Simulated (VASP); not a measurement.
# LiPt12 in VASP: notebook

The runs below take LiPt12 through single point, with PBE.

Everything below comes from runs of VASP 6.6.1. Logs are shortened: lines on timing, memory, paths and dates and some standing lists are left out, and cuts for length are marked.

### Step 1. The cell of the first run

The cell holds a slab with vacuum, 13 atoms: a = 5.544 Å, b = 5.544 Å, c = 15.526 Å, α = 90.00°, β = 90.00°, γ = 60.00°.

### Step 2. Single point, PBE

Input file INCAR:

```
SYSTEM = LiPt12
  ALGO = Normal
  EDIFF = 1E-6
  ENCUT = 520
  GGA = PE
  ISIF = 2
  ISMEAR = 0
  LASPH = .TRUE.
  LCHARG = .FALSE.
  LREAL = .FALSE.
  LWAVE = .FALSE.
  NBANDS = 74
  NELM = 60
  PREC = Accurate
  SIGMA = 0.15
```

Input file KPOINTS:

```
k-points
0
G
  4 4 1
  0 0 0
```

Input file POSCAR:

```
LiPt12
1.0
    5.5437170000      0.0000000000      0.0000000000
    2.7718590000      4.8010000000      0.0000000000
    0.0000000000      0.0000000000     15.5264260000
Pt Li
12 1
Direct
    0.1666667522      0.1666667361      0.0644063225
    0.6666666620      0.1666667361      0.0644063225
    0.1666666620      0.6666667361      0.0644063225
    0.6666667522      0.6666667361      0.0644063225
   -0.1617035758      0.3330035409      0.2147326758
    0.3372150105      0.3311537180      0.2172338953
   -0.1635672125      0.8319223079      0.2172335089
    0.3379851683      0.8325794626      0.2164368026
    0.0044989689      0.0030697771      0.3664881409
    0.5069058853     -0.0020270777      0.3729645187
    0.0076494904      0.4987650489      0.3712306361
    0.5117469977      0.4956725682      0.3665067544
    0.2094937690      0.7018527390      0.4978223578
```

Potentials or basis: VASP PAW PBE potentials, release 64 (Pt, Li_sv).

On the command line:

```sh
$ cat potpaw_PBE.64/Pt/POTCAR potpaw_PBE.64/Li_sv/POTCAR > POTCAR
$ mpirun -np 1 vasp_std > vasp.out
```

OUTCAR:

```text
SYSTEM = LiPt12
   EDIFF = 1E-6
   ENCUT = 520
   GGA = PE
   ISIF = 2
   ISMEAR = 0
   LASPH = .TRUE.
   LREAL = .FALSE.
   NELM = 60
   PREC = Accurate

 ion  position               nearest neighbor table
   1  0.167  0.167  0.064-   2 2.77   3 2.77   4 2.77   4 2.77   3 2.77   2 2.77   5 2.82   8 2.85
                             6 2.87
   2  0.667  0.167  0.064-   1 2.77   4 2.77   3 2.77   3 2.77   4 2.77   1 2.77   5 2.84   6 2.85
                             7 2.87
   3  0.167  0.667  0.064-   4 2.77   1 2.77   2 2.77   2 2.77   1 2.77   4 2.77   7 2.85   8 2.86
                             6 2.87
   4  0.667  0.667  0.064-   3 2.77   2 2.77   1 2.77   1 2.77   2 2.77   3 2.77   5 2.83   8 2.84
                             7 2.87
   5  0.838  0.333  0.215-   7 2.76   6 2.76   8 2.77   8 2.77   6 2.78   7 2.78   1 2.82  12 2.83
                             4 2.83   9 2.84   2 2.84  11 2.91
   6  0.337  0.331  0.217-   5 2.76   8 2.76   7 2.77   7 2.78   8 2.78   5 2.78  12 2.83   2 2.85
                             1 2.87  11 2.87   3 2.87  10 2.90
   7  0.836  0.832  0.217-   5 2.76   8 2.76   6 2.77   6 2.78   8 2.78   5 2.78   9 2.83   3 2.85
                             2 2.87   4 2.87  11 2.88  10 2.89
   8  0.338  0.833  0.216-   7 2.76   6 2.76   5 2.77   5 2.77   6 2.78   7 2.78   9 2.83  12 2.84
                             4 2.84   1 2.85   3 2.86  10 2.91
   9  0.004  0.003  0.366-  13 2.52  12 2.73  11 2.76  10 2.77  10 2.77  11 2.79  12 2.81   8 2.83
                             7 2.83   5 2.84
  10  0.507  0.998  0.373-  11 2.77  11 2.77   9 2.77  12 2.77  12 2.77   9 2.77   7 2.89   6 2.90
                             8 2.91
  11  0.008  0.499  0.371-   9 2.76  12 2.76  13 2.76  10 2.77  10 2.77  12 2.79   9 2.79   6 2.87
                             7 2.88   5 2.91
  12  0.512  0.496  0.367-  13 2.52   9 2.73  11 2.76  10 2.77  10 2.77  11 2.79   9 2.81   5 2.83
                             6 2.83   8 2.84
  13  0.209  0.702  0.498-   9 2.52  12 2.52  11 2.76

  LATTYP: Found a hexagonal cell.
 ALAT       =     5.5437174636
 C/A-ratio  =     2.8007246224

  Lattice vectors:

 A1 = (  -2.7718590000,  -4.8010000000,   0.0000000000)
 A2 = (   5.5437170000,   0.0000000000,   0.0000000000)
 A3 = (   0.0000000000,   0.0000000000,  15.5264260000)

Analysis of symmetry for initial positions (statically):
=====================================================================
 Subroutine PRICEL returns:
 Original cell was already a primitive cell.

 Routine SETGRP: Setting up the symmetry group for a
 hexagonal supercell.

 Subroutine GETGRP returns: Found  1 space group operations
 (whereof  1 operations were pure point group operations)
 out of a pool of 24 trial point group operations.

The static configuration has the point symmetry C_1 .

Analysis of symmetry for dynamics (positions and initial velocities):
=====================================================================
 Subroutine PRICEL returns:
 Original cell was already a primitive cell.

 Routine SETGRP: Setting up the symmetry group for a
 hexagonal supercell.

 Subroutine GETGRP returns: Found  1 space group operations
 (whereof  1 operations were pure point group operations)
 out of a pool of 24 trial point group operations.

The dynamic configuration has the point symmetry C_1 .

 Subroutine INISYM returns: Found  1 space group operations
 (whereof  1 operations are pure point group operations),
 and found     1 'primitive' translations

----------------------------------------------------------------------------------------

                                     Primitive cell

  volume of cell :     413.2418

  direct lattice vectors                    reciprocal lattice vectors
     5.543717000  0.000000000  0.000000000     0.180384388 -0.104144989  0.000000000
     2.771859000  4.801000000  0.000000000     0.000000000  0.208289940  0.000000000
     0.000000000  0.000000000 15.526426000     0.000000000  0.000000000  0.064406322

  length of vectors
     5.543717000  5.543717464 15.526426000     0.208289957  0.208289940  0.064406322

  position of ions in fractional coordinates (direct lattice)
     0.166666752  0.166666736  0.064406322
     0.666666662  0.166666736  0.064406322
     0.166666662  0.666666736  0.064406322
     0.666666752  0.666666736  0.064406322
     0.838296424  0.333003541  0.214732676
     0.337215011  0.331153718  0.217233895
     0.836432788  0.831922308  0.217233509
     0.337985168  0.832579463  0.216436803
     0.004498969  0.003069777  0.366488141
     0.506905885  0.997972922  0.372964519
     0.007649490  0.498765049  0.371230636
     0.511746998  0.495672568  0.366506754
     0.209493769  0.701852739  0.497822358

  ion indices of the primitive-cell ions
   primitive index   ion index
                 1           1
                 2           2
                 3           3
                 4           4
                 5           5
                 6           6
                 7           7
                 8           8
                 9           9
                10          10
                11          11
                12          12
                13          13

----------------------------------------------------------------------------------------

 KPOINTS: k-points

Automatic generation of k-mesh.
 Grid dimensions read from file:
 generate k-points for:    4    4    1

 Generating k-lattice:

  Cartesian coordinates                     Fractional coordinates (reciprocal lattice)
     0.045096097 -0.026036247  0.000000000     0.250000000 -0.000000000  0.000000000
     0.000000000  0.052072485  0.000000000     0.000000000  0.250000000  0.000000000
     0.000000000  0.000000000  0.064406322     0.000000000  0.000000000  1.000000000

  Length of vectors
     0.052072489  0.052072485  0.064406322

  Shift w.r.t. Gamma in fractional coordinates (k-lattice)
     0.000000000  0.000000000  0.000000000

 Subroutine IBZKPT returns following result:
 ===========================================

 Found     10 irreducible k-points:

 Following reciprocal coordinates:
            Coordinates               Weight
  0.000000  0.000000  0.000000      1.000000
  0.250000  0.000000  0.000000      2.000000
  0.250000  0.250000  0.000000      2.000000
  0.000000  0.250000  0.000000      2.000000
  0.500000  0.000000  0.000000      1.000000
  0.500000  0.500000  0.000000      1.000000
  0.000000  0.500000  0.000000      1.000000
  0.500000  0.250000  0.000000      2.000000
  0.250000  0.500000  0.000000      2.000000
 -0.250000  0.250000  0.000000      2.000000
   k-points           NKPTS =     10   k-points in BZ     NKDIM =     10   number of bands    NBANDS=     74
   number of dos      NEDOS =    301   number of ions     NIONS =     13
   total plane-waves  NPLWV = 211680
   dimension x,y,z NGX =    42 NGY =   42 NGZ =  120
   dimension x,y,z NGXF=    84 NGYF=   84 NGZF=  240
   ions per type =              12   1
   NGX,Y,Z   is equivalent  to a cutoff of  12.60, 12.60, 12.85 a.u.
   NGXF,Y,Z  is equivalent  to a cutoff of  25.19, 25.19, 25.70 a.u.
 SYSTEM =  LiPt12
   PREC   = accura    normal or accurate (medium, high low for compatibility)
   ISTART =      0    job   : 0-new  1-cont  2-samecut
   ICHARG =      2    charge: 1-file 2-atom 10-const
   ISPIN  =      1    spin polarized calculation?
   LNONCOLLINEAR =      F non collinear calculations
   LSORBIT =      F    spin-orbit coupling
   LASPH  =      T    aspherical Exc in radial PAW
   ENCUT  =  520.0 eV  38.22 Ry    6.18 a.u.  10.31 10.31 28.87*2*pi/ulx,y,z
   NELM   =     60;   NELMIN=  2; NELMDL= -5     # of ELM steps
   EDIFF  = 0.1E-05   stopping-criterion for ELM
   LREAL  =      F    real-space projection
   EDIFFG = 0.1E-04   stopping-criterion for IOM
   NSW    =      0    number of steps for IOM
   IBRION =     -1    ionic relax: 0-MD 1-quasi-New 2-CG
   NFREE  =      0    steps in history (QN), initial steepest desc. (CG)
   ISIF   =      2    stress and relaxation
   ISYM   =      2    0-nonsym 1-usesym 2-fastsym
   POTIM  = 0.5000    time-step for ionic-motion
   TEBEG  =    0.0;   TEEND  =   0.0 temperature during run
   PSTRESS=    0.0 pullay stress
   NELECT =     123.0000    total number of electrons
   NUPDOWN=      -1.0000    fix difference up-down
   EMIN   =  10.00;   EMAX   =-10.00  energy-range for DOS
   EFERMI =   0.00;   METHOD = LEGACY
   ISMEAR =     0;   SIGMA  =   0.15  broadening in eV -4-tet -1-fermi 0-gaus
   EFERMI_NEDOS =   21; number of points for ismear=-14 and -15
   IALGO  =     38    algorithm
   IMIX   =      4    mixing-type and parameters
     AMIX     =   0.40;   BMIX     =  1.00
     AMIX_MAG =   1.60;   BMIX_MAG =  1.00
  volume/ion in A,a.u.               =      31.79       214.51
  Fermi-wavevector in a.u.,A,eV,Ry     =   1.093054  2.065573 16.255805  1.194768
  Thomas-Fermi vector in A             =   2.229332
   LORBIT       =      0    0 simple, 1 ext, 2 COOP (PROOUT), +10 PAW based schemes
   GGA     = PE    functional components
   LHFCALC =     F    Hartree Fock is set to
   AEXX    =    0.0000 exact exchange contribution
   IVDW    =     0    specifies the selected vdW correction
   LEPSILON=     F    determine dielectric tensor
   LRPA    =     F    only Hartree local field effects (RPA)
 non-spin polarized calculation
 Gauss-broadening in eV      SIGMA  =   0.15
  energy-cutoff  :      520.00
  volume of cell :      413.24
 maximum number of plane-waves:     11163
 NGX is ok and might be reduce to    42
   NGX = 21   NGY = 21   NGZ = 57

 number of electron     123.0000003 magnetization

 Free energy of the ion-electron system (eV)
  ---------------------------------------------------
  ext. energy  EPLUGINS =         0.00000000
  ---------------------------------------------------
  free energy    TOTEN  =       -71.73730585 eV

  energy without entropy =      -71.47714826  energy(sigma->0) =      -71.60722705

 E-fermi :   2.5655     XC(G=0):  -7.3696

 val. band max:        2.5458900485   @ k =   0.2500   0.2500   0.0000
 cond. band min:       2.6444453261   @ k =   0.0000   0.2500   0.0000
 fundamental gap:      0.0985552777
 Fermi energy:         2.5655148869

 k-point     1 :       0.0000    0.0000    0.0000
  band No.  band energies     occupation
      1     -44.2006      2.00000
      2      -6.3297      2.00000
      3      -4.8396      2.00000
      4      -4.2395      2.00000
      5      -3.6784      2.00000
      6      -3.6757      2.00000
[... 65 lines left out ...]
     72       5.3936      0.00000
     73       5.4230      0.00000

 k-point     2 :       0.2500    0.0000    0.0000
  band No.  band energies     occupation
      1     -44.2006      2.00000
      2      -5.7889      2.00000
      3      -4.2933      2.00000
      4      -3.7191      2.00000
      5      -3.7006      2.00000
      6      -3.3519      2.00000
[... 65 lines left out ...]
     72       5.2501      0.00000
     73       5.7384      0.00000

 k-point     3 :       0.2500    0.2500    0.0000
  band No.  band energies     occupation
      1     -44.2006      2.00000
      2      -5.7904      2.00000
      3      -4.2991      2.00000
      4      -3.7313      2.00000
      5      -3.7025      2.00000
      6      -3.3536      2.00000
[... 521 lines left out ...]
     72       6.5723      0.00000
     73       7.1352      0.00000

 k-point    10 :      -0.2500    0.2500    0.0000
  band No.  band energies     occupation
      1     -44.2006      2.00000
      2      -4.8278      2.00000
      3      -3.5971      2.00000
      4      -3.5477      2.00000
      5      -3.3866      2.00000
      6      -2.8660      2.00000
[... 65 lines left out ...]
     72       6.6211      0.00000
     73       7.1111      0.00000
 [bands above 73 left out]

------------------------ aborting loop because EDIFF is reached ----------------------------------------

  FORCE on cell =-STRESS in cart. coord.  units (eV):
  Direction    XX          YY          ZZ          XY          YZ          ZX
  --------------------------------------------------------------------------------------
  -------------------------------------------------------------------------------------
  Total      -13.6502512    -13.2912807     -0.9180775     -0.3329228     -0.0816661     -0.2407830
  in kB      -52.9233067    -51.5315441     -3.5594728     -1.2907729     -0.3166272     -0.9335385
  external PRESSURE =     -36.0047745 kB  Pullay stress =       0.0000000 kB

 VOLUME and BASIS-vectors are now :
 -----------------------------------------------------------------------------
  energy-cutoff  :      520.00
  volume of cell :      413.24
      direct lattice vectors                 reciprocal lattice vectors
     5.543717000  0.000000000  0.000000000     0.180384388 -0.104144989  0.000000000
     2.771859000  4.801000000  0.000000000     0.000000000  0.208289940  0.000000000
     0.000000000  0.000000000 15.526426000     0.000000000  0.000000000  0.064406322

 POSITION                                       TOTAL-FORCE (eV/Angst)
 -----------------------------------------------------------------------------------
      1.38593      0.80017      1.00000         0.071018     -0.032632     -0.011920
      4.15779      0.80017      1.00000        -0.060198     -0.037615      0.031051
      2.77186      3.20067      1.00000        -0.006054     -0.007267      0.098338
      5.54372      3.20067      1.00000         0.009384      0.069832     -0.008638
      5.57032      1.59875      3.33403         0.006226      0.004276     -0.007572
      2.78734      1.58987      3.37287         0.002687      0.002462     -0.001851
      6.94292      3.99406      3.37286         0.002524      0.003641     -0.000545
      4.18149      3.99721      3.36049         0.006499      0.005679     -0.000456
      0.03345      0.01474      5.69025         0.005238      0.005932     -0.023813
      5.57638      4.79127      5.79081         0.010627      0.008296     -0.027591
      1.42491      2.39457      5.76389         0.011182      0.009781     -0.020790
      4.21092      2.37972      5.69054         0.005866      0.007435     -0.022855
      3.10681      3.36959      7.72940        -0.065000     -0.039821     -0.003359
 -----------------------------------------------------------------------------------
    total drift:                                0.000012      0.000096      0.000279

  FREE ENERGIE OF THE ION-ELECTRON SYSTEM (eV)
  ---------------------------------------------------
  free  energy   TOTEN  =       -71.7373058504 eV

  energy  without entropy=      -71.4771482558  energy(sigma->0) =      -71.60722705
```

Wall time 17 min (1 thread of Intel Xeon Platinum 8259CL at 2.50GHz (Skylake/Cascade Lake), shared host); peak memory 0.6 GiB.

What came out:

- Free energy: -71.7373 eV
- Largest force: 0.099 eV/Å
- Band gap on the k mesh: zero (an odd number of electrons rules out a gap without spin polarisation)

Forces in eV/Å, atoms in the order of the input:
```
Pt   0.071 -0.033 -0.012
Pt  -0.060 -0.038  0.031
Pt  -0.006 -0.007  0.098
Pt   0.009  0.070 -0.009
Pt   0.006  0.004 -0.008
Pt   0.003  0.002 -0.002
Pt   0.003  0.004 -0.001
Pt   0.006  0.006  0.000
Pt   0.005  0.006 -0.024
Pt   0.011  0.008 -0.028
Pt   0.011  0.010 -0.021
Pt   0.006  0.007 -0.023
Li  -0.065 -0.040 -0.003
```

Levels at points of the mesh, in eV from the Fermi level:
| k point | band 60 | band 61 | band 62 | band 63 | band 64 | band 65 | band 66 | band 67 |
| --- | --- | --- | --- | --- | --- | --- | --- | --- |
| (0.00, 0.00, 0.00) | 0.54 | 0.56 | 0.58 | 0.62 | 0.62 | 0.63 | 1.06 | 1.08 |
| (0.50, 0.00, 0.00) | -0.32 | -0.26 | -0.05 | -0.05 | 0.25 | 0.28 | 1.18 | 1.31 |
| (0.50, 0.50, 0.00) | -0.31 | -0.24 | -0.05 | -0.03 | 0.24 | 0.26 | 1.20 | 1.31 |
| (0.00, 0.50, 0.00) | -0.31 | -0.25 | -0.05 | -0.04 | 0.24 | 0.26 | 1.17 | 1.30 |

Caveat: the cutoff is under 1.25 times the usual one of these potentials, so pressure, stress and relaxed cells hold a basis-set (Pulay) error; there is no dipole correction, which matters where the two faces differ; spin-orbit coupling is left out, which moves the levels of the heavy elements.

(Continued in part 2 of 2.)

The gap in the log of VASP goes by the Fermi energy; the results here count the filled bands.